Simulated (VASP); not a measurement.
Computed with HSE06 screened hybrid, VASP's PBE PAW potentials (set 64) (plane waves; VASP).

VASP input:

POSCAR:
```
Sr8Ti8O23
1
    7.8928197810     0.0000000000     0.0000000000
    0.0000000000     7.8928197810     0.0000000000
    0.0000000000     0.0000000000     7.8928197810
Sr Ti O
8 8 23
Direct
  0.9710113245   0.9965081790   0.9963928878
  0.9774904959   0.0006090584   0.4999083891
  0.9717903787   0.5070753577   0.0017862998
  0.9790070911   0.4993970134   0.4941372574
  0.4898371735   0.9850114873   0.9934220384
  0.4978388982   0.9864257798   0.5011252501
  0.4931995806   0.5182239331   0.9979091809
  0.5007423465   0.5143888559   0.4947195036
  0.2416418115   0.2578385248   0.2324274955
  0.2429475153   0.2490988790   0.7656407442
  0.2336804568   0.7603998308   0.2489691579
  0.2338526640   0.7466449753   0.7430162115
  0.7241665967   0.2515625565   0.2525864528
  0.7250642378   0.2510899176   0.7415924145
  0.7348092289   0.7555513381   0.2460930197
  0.7368245762   0.7489617518   0.7448113467
  0.2594405488   0.0041980043   0.2642218044
  0.0161816720   0.2536320273   0.2773001397
  0.2562787223   0.2564900899   0.9993170149
  0.2788934686   0.0071364093   0.7416627487
  0.0196598052   0.2443902313   0.7153824226
  0.2741774379   0.4917908346   0.2733140224
  0.0064975842   0.7288188906   0.2443856959
  0.2746466091   0.7493369371   0.0059357921
  0.2674343152   0.4986524423   0.7354047091
  0.0073480176   0.7606256589   0.7743957604
  0.2627511418   0.7558870183   0.5029048704
  0.7714164683   0.0002626775   0.2509055934
  0.4925025942   0.2397869991   0.2930162643
  0.7516990084   0.2483708629   0.9983926915
  0.7601451962   0.0036147582   0.7496384368
  0.4933656608   0.2560592083   0.7011680664
  0.7658461871   0.2514099259   0.4981983495
  0.7549294943   0.4950509987   0.2469797209
  0.5055811598   0.7475538969   0.2584628076
  0.7570568404   0.7518707527   0.0023109244
  0.7713268471   0.4985984359   0.7519674595
  0.5075227965   0.7491008402   0.7573651834
  0.7695650476   0.7490536612   0.5014498718
```

**KPOINTS**
```
Automatic mesh
0
Gamma
1 1 1
0 0 0
```

**INCAR**
```
AEXX=0.25
ALGO=Normal
EDIFF=1E-5
ENCUT=400
GGA=PE
HFSCREEN=0.2
ISIF=0
ISMEAR=0
ISYM=0
LASPH=.True.
LCHARG=.False.
LHFCALC=.True.
LMAXMIX=4
LREAL=Auto
LWAVE=.False.
NELM=50
NELMIN=4
PREC=Normal
PRECFOCK=Fast
SIGMA=0.05
SYSTEM=Sr8Ti8O23
```

POTCAR, in this order: Sr_sv Ti O (PBE.64 set). Program: vasp_gam. Read from the step before: WAVECAR.

Output of the run:

OSZICAR:
```
       N       E                     dE             d eps       ncg     rms          rms(c)
DAV:   1    -0.371982363455E+03   -0.37198E+03   -0.14284E+01   320   0.173E+01    0.126E+01
DAV:   2    -0.370785197829E+03    0.11972E+01   -0.35038E+00   344   0.688E+00    0.487E+00
DAV:   3    -0.370915911060E+03   -0.13071E+00   -0.63211E-01   400   0.263E+00    0.288E+00
DAV:   4    -0.370880299432E+03    0.35612E-01   -0.17604E-01   384   0.137E+00    0.165E+00
DAV:   5    -0.370885777166E+03   -0.54777E-02   -0.48851E-02   440   0.568E-01    0.107E+00
DAV:   6    -0.370881865826E+03    0.39113E-02   -0.22309E-02   408   0.612E-01    0.561E-01
DAV:   7    -0.370882397329E+03   -0.53150E-03   -0.74489E-03   408   0.254E-01    0.259E-01
DAV:   8    -0.370882188389E+03    0.20894E-03   -0.60133E-03   376   0.237E-01    0.217E-01
DAV:   9    -0.370881964172E+03    0.22422E-03   -0.37596E-03   360   0.252E-01    0.129E-01
DAV:  10    -0.370882108804E+03   -0.14463E-03   -0.56887E-04   336   0.679E-02    0.700E-02
DAV:  11    -0.370882113521E+03   -0.47166E-05   -0.16975E-03   360   0.113E-01    0.906E-02
DAV:  12    -0.370882028007E+03    0.85514E-04   -0.96640E-04   344   0.131E-01    0.532E-02
DAV:  13    -0.370882099390E+03   -0.71383E-04   -0.25145E-04   288   0.355E-02    0.406E-02
DAV:  14    -0.370882090585E+03    0.88047E-05   -0.80935E-04   328   0.836E-02    0.629E-02
DAV:  15    -0.370882060561E+03    0.30024E-04   -0.37451E-04   320   0.875E-02    0.300E-02
DAV:  16    -0.370882092431E+03   -0.31869E-04   -0.13157E-04   256   0.168E-02    0.312E-02
DAV:  17    -0.370882083784E+03    0.86467E-05   -0.35676E-04   320   0.589E-02    0.400E-02
DAV:  18    -0.370882072958E+03    0.10826E-04   -0.12560E-04   296   0.525E-02    0.163E-02
DAV:  19    -0.370882087518E+03   -0.14560E-04   -0.67615E-05   200   0.924E-03    0.226E-02
DAV:  20    -0.370882081461E+03    0.60571E-05   -0.16022E-04   288   0.420E-02    0.273E-02
DAV:  21    -0.370882078330E+03    0.31307E-05   -0.46036E-05   280   0.338E-02
   1 F= -.37088208E+03 E0= -.37088208E+03  d E =-.531134E-09
```

File OUTCAR:
```
------------------------ aborting loop because EDIFF is reached ----------------------------------------
  volume of cell :      491.70
      direct lattice vectors                 reciprocal lattice vectors
     7.892819781  0.000000000  0.000000000     0.126697432  0.000000000  0.000000000
     0.000000000  7.892819781  0.000000000     0.000000000  0.126697432  0.000000000
     0.000000000  0.000000000  7.892819781     0.000000000  0.000000000  0.126697432
 POSITION                                       TOTAL-FORCE (eV/Angst)
 -----------------------------------------------------------------------------------
      7.66402      7.86526      7.86435        -0.098556     -0.001092     -0.006911
      7.71516      0.00481      3.94569        -0.080338      0.040704     -0.017887
      7.67017      4.00225      0.01410        -0.112635      0.060611     -0.007254
      7.72713      3.94165      3.90014        -0.094661      0.022355     -0.031811
      3.86620      7.77452      7.84090         0.130131     -0.043452      0.053561
      3.92935      7.78568      3.95529         0.100541      0.018565      0.013311
      3.89274      4.09025      7.87632         0.069845      0.077599      0.060837
      3.95227      4.05998      3.90473         0.056172      0.009742      0.024420
      1.90724      2.03507      1.83451        -0.087025      0.084297     -0.157627
      1.91754      1.96609      6.04306        -0.004405     -0.045454      0.088315
      1.84440      6.00170      1.96507        -0.058401     -0.020952     -0.010547
      1.84576      5.89313      5.86449         0.048303     -0.046208     -0.057227
      5.71572      1.98554      1.99362         0.035385     -0.005837      0.216766
      5.72280      1.98181      5.85326         0.002882     -0.033922     -0.165582
      5.79972      5.96343      1.94237        -0.006245     -0.084162      0.047742
      5.81562      5.91142      5.87866         0.015859      0.002566      0.101923
      2.04772      0.03313      2.08546        -0.180912     -0.075133     -0.064358
      0.12772      2.00187      2.18868         0.459435      0.010562     -0.144373
      2.02276      2.02443      7.88743        -0.049713     -0.022445      0.032565
      2.20126      0.05633      5.85381        -0.197964      0.151864      0.029491
      0.15517      1.92893      5.64638         0.450099      0.013919      0.123736
      2.16403      3.88162      2.15722        -0.151914     -0.264572     -0.063901
      0.05128      5.75244      1.92889         0.385868      0.110238      0.004989
      2.16774      5.91438      0.04685        -0.144371      0.038125      0.094103
      2.11081      3.93577      5.80442        -0.219271      0.012910      0.061112
      0.05800      6.00348      6.11217         0.339355     -0.038849     -0.097790
      2.07385      5.96608      3.96934        -0.216201     -0.051701      0.073926
      6.08865      0.00207      1.98035        -0.144081     -0.037853     -0.050570
      3.88723      1.89260      2.31272         0.122794      0.003207     -0.204838
      5.93302      1.96035      7.88013        -0.127188      0.024655     -0.012714
      5.99969      0.02853      5.91676        -0.164421      0.047851     -0.051914
      3.89405      2.02103      5.53419         0.153048     -0.029198      0.219647
      6.04469      1.98433      3.93219        -0.076789      0.020723     -0.014652
      5.95852      3.90735      1.94937        -0.147081     -0.043284     -0.019075
      3.99046      5.90031      2.04000         0.208092      0.046362     -0.030044
      5.97531      5.93438      0.01824        -0.163338      0.019448      0.053488
      6.08794      3.93535      5.93514        -0.166411     -0.003065     -0.063719
      4.00579      5.91252      5.97775         0.211082     -0.015956     -0.087241
      6.07404      5.91215      3.95785        -0.096973      0.046835      0.060101
 -----------------------------------------------------------------------------------
    total drift:                               -0.086819     -0.030585      0.027097
  FREE ENERGIE OF THE ION-ELECTRON SYSTEM (eV)
  ---------------------------------------------------
  free  energy   TOTEN  =      -370.8820783303 eV

  energy  without entropy=     -370.8820783298  energy(sigma->0) =     -370.88207833

  exchange ACFDT corr.  =         0.00000000  see jH, gK, PRB 81, 115126
```
(Selected blocks of OUTCAR.)

This is a single-point run: the electronic loop converged, but the atoms were not relaxed with HSE06, and forces of up to 0.48 eV/Å remain.  The supercell is sampled at Γ alone, which is coarse: total energies, pressure and levels can be off, energies of defects by several tenths of an eV.

The cell is a 2×2×2 supercell of cubic perovskite SrTiO3 with one oxygen atom removed (a neutral oxygen vacancy). The cell's shape comes from a PBE relaxation. The run is not spin-polarised, so no state with unpaired spins was tried.
